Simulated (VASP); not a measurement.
Energy against volume of Mg2Ge (antifluorite). Method: MS2 meta-GGA, VASP's PBE PAW potentials (set 64) (plane waves; VASP). Numerical set-up: 520 eV cut-off, 6×6×6 Γ-centred mesh, Gaussian smearing of 0.050 eV, potentials Mg Ge_d.

```json
[
 {"V (Å³/atom)": "20.780", "E (eV/atom)": "-5.56154"},
 {"V (Å³/atom)": "21.423", "E (eV/atom)": "-5.56451"},
 {"V (Å³/atom)": "22.065", "E (eV/atom)": "-5.56100"},
 {"V (Å³/atom)": "22.708", "E (eV/atom)": "-5.55162"}
]
```

Fit these four points and predict the energy of the run at 20.137 Å³/atom.

A cubic in V^(−2/3), the third-order Birch-Murnaghan form, passes through the four points with V0 = 21.39 Å³/atom and B0 = 54 GPa, and gives -5.5514 eV/atom there. The run gave -5.5511 eV/atom, +0.3 meV/atom from the fit; all five points give B0 = 55 GPa.

The compound is Mg2Ge in the antifluorite structure. It was relaxed first.
